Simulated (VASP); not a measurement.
A run of VASP 6.6.1 is set up as follows.

INCAR

```
PREC = Accurate
ENCUT = 520
EDIFF = 1E-7
ISMEAR = 0
SIGMA = 0.1
LREAL = False
LASPH = True
NELM = 100
ALGO = Fast
ISIF = 2
LWAVE = False
LCHARG = False
GGA = PE
NBANDS = 24
```

Contents of KPOINTS:

```
Automatic mesh
0
Gamma
  12 12 8
```

Contents of POSCAR:

```
LiTl2B
1.0
    3.8532703918      0.0000000000      0.0000000000
    0.0000000000      3.8532703918      0.0000000000
    0.0000000000      0.0000000000      5.4770313953
Li Tl B
1 2 1
Direct
    0.5000000000      0.5000000000      0.0000000000
    0.0000000000      0.0000000000      0.0000000000
    0.5000000000      0.5000000000      0.5000000000
    0.0000000000      0.0000000000      0.5000000000
```

Potentials or basis: VASP PAW PBE potentials, release 64 (Li_sv, Tl_d, B).

Launch:

```console
$ cat potpaw_PBE.64/Li_sv/POTCAR potpaw_PBE.64/Tl_d/POTCAR potpaw_PBE.64/B/POTCAR > POTCAR
$ mpirun -np 1 vasp_std > vasp.out
```

(1) Estimate the band gap on the k mesh.

Results:

(1) none (metal or under the smearing width).

Run time: the PBE single point behind this (4 atoms in its input) took 9.8 min of wall time on one MPI rank of Intel Xeon Platinum 8175M (Skylake/Cascade Lake). The host was shared with other jobs.
